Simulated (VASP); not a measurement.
Calculation: PBEsol GGA, VASP's PBE PAW potentials (set 64) (plane waves; VASP).

VASP input:

**POSCAR**
```
HgSe
4.3440330
  0.0000000000   0.7071068277   0.7071068277
  0.7071068277   0.0000000000   0.7071068277
  0.7071068277   0.7071068277   0.0000000000
Hg Se
1 1
Direct
  0.0000000000   0.0000000000   0.0000000000
  0.2500000000   0.2500000000   0.2500000000
```

KPOINTS:
```
Regular mesh
0
G
  10 10 10
```

**INCAR**
```
! general
SYSTEM   =  HgSe
PREC     =  Accurate
ENCUT    =  480
LREAL    =  .False.   ! projection in real space or not
LASPH    =  .True.   ! aspherical one-centre terms

! electronic loop
EDIFF    =  1E-7
NELM     =  100   ! most electronic steps
ALGO     =  Normal   ! blocked Davidson
LMAXMIX  =  6   ! l cut-off of mixed one-centre charges

! smearing
ISMEAR   =  1
SIGMA    =  0.1   ! width (eV)

! functional
GGA      =  PS   ! PBEsol

! ions
ISIF     =  2   ! forces and stress, cell fixed

! output
LWAVE    =  .False.
LCHARG   =  .False.
```

POTCAR, in this order: Hg Se (PBE.64 set). Program: vasp_std.

Output of the run:

File OSZICAR:
```
       N       E                     dE             d eps       ncg     rms          rms(c)
DAV:   1     0.103684186783E+03    0.10368E+03   -0.82006E+03  1254   0.115E+03
DAV:   2    -0.858612960873E+00   -0.10454E+03   -0.98567E+02  1382   0.270E+02
DAV:   3    -0.509824068419E+01   -0.42396E+01   -0.42243E+01  1462   0.555E+01
DAV:   4    -0.512140372210E+01   -0.23163E-01   -0.23160E-01  1312   0.415E+00
DAV:   5    -0.512153217109E+01   -0.12845E-03   -0.12845E-03  1442   0.294E-01    0.770E+00
DAV:   6    -0.482494761617E+01    0.29658E+00   -0.63667E-01  1639   0.125E+01    0.600E+00
DAV:   7    -0.481304751016E+01    0.11900E-01   -0.12988E-01  1292   0.302E+00    0.271E+00
DAV:   8    -0.481070369846E+01    0.23438E-02   -0.17000E-02  1297   0.190E+00    0.212E-01
DAV:   9    -0.481039631374E+01    0.30738E-03   -0.21785E-03  1402   0.753E-01    0.681E-02
DAV:  10    -0.481038706819E+01    0.92456E-05   -0.16090E-04  1322   0.165E-01    0.302E-02
DAV:  11    -0.481039402693E+01   -0.69587E-05   -0.46424E-05  1307   0.884E-02    0.214E-02
DAV:  12    -0.481039235141E+01    0.16755E-05   -0.84503E-06  1303   0.428E-02    0.631E-03
DAV:  13    -0.481039238562E+01   -0.34210E-07   -0.72416E-07  1282   0.621E-03
   1 F= -.48103924E+01 E0= -.48104608E+01  d E =0.205202E-03
```

OUTCAR:
```
------------------------ aborting loop because EDIFF is reached ----------------------------------------
  FORCE on cell =-STRESS in cart. coord.  units (eV):
  Direction    XX          YY          ZZ          XY          YZ          ZX
  --------------------------------------------------------------------------------------
  Total        0.0128442      0.0128442      0.0128442      0.0000000      0.0000000      0.0000000
  in kB        0.3550208      0.3550208      0.3550208      0.0000000      0.0000000      0.0000000
  external PRESSURE =       0.3550208 kB  Pullay stress =       0.0000000 kB
  volume of cell :       57.96
      direct lattice vectors                 reciprocal lattice vectors
     0.000000000  3.071695394  3.071695394    -0.162776557  0.162776557  0.162776557
     3.071695394  0.000000000  3.071695394     0.162776557 -0.162776557  0.162776557
     3.071695394  3.071695394  0.000000000     0.162776557  0.162776557 -0.162776557
  FREE ENERGIE OF THE ION-ELECTRON SYSTEM (eV)
  ---------------------------------------------------
  free  energy   TOTEN  =        -4.8103923856 eV

  energy  without entropy=       -4.8105975873  energy(sigma->0) =       -4.81046079
```
(Selected blocks of OUTCAR.)

File OUTCAR:
```
 val. band max:        1.2260596440   @ k =   0.1000   0.0000   0.0000

 cond. band min:       1.3258483975   @ k =   0.0000   0.0000   0.0000


 Fermi energy:         1.3191437264

 k-point     1 :       0.0000    0.0000    0.0000
  band No.  band energies     occupation
      1     -11.9572      2.00000
      2      -5.6698      2.00000
      3      -5.6698      2.00000
      4      -5.6698      2.00000
      5      -4.9683      2.00000
      6      -4.9683      2.00000
      7       0.2564      2.00000
      8       1.3258      0.88680
      9       1.3258      0.88680
     10       1.3258      0.88680
     11       6.7811      0.00000
     12       6.7811      0.00000
     13       6.7811      0.00000

 k-point     2 :       0.1000    0.0000    0.0000
  band No.  band energies     occupation
      1     -11.9163      2.00000
      2      -5.6533      2.00000
      3      -5.6508      2.00000
      4      -5.6508      2.00000
      5      -4.9699      2.00000
      6      -4.9699      2.00000
      7      -0.3356      2.00000
      8       1.2261      2.03276
      9       1.2261      2.03276
     10       1.7439     -0.00000
     11       6.4942      0.00000
     12       6.9215      0.00000
     13       6.9215      0.00000

 k-point     3 :       0.2000    0.0000    0.0000
  band No.  band energies     occupation
      1     -11.8071      2.00000
      2      -5.6037      2.00000
      3      -5.6037      2.00000
      4      -5.5802      2.00000
      5      -4.9697      2.00000
      6      -4.9697      2.00000
      7      -1.3587      2.00000
      8       0.9797      2.00002
      9       0.9797      2.00002
     10       2.1993     -0.00000
     11       6.3931      0.00000
     12       7.2279      0.00000
     13       7.2279      0.00000

 k-point     4 :       0.3000    0.0000    0.0000
  band No.  band energies     occupation
      1     -11.6676      2.00000
      2      -5.5522      2.00000
      3      -5.5522      2.00000
...
```

Unless said otherwise, spin-orbit coupling is left out, though it shifts the bands of the heavy elements here.

The compound is HgSe in the zinc blende structure. It was relaxed first.
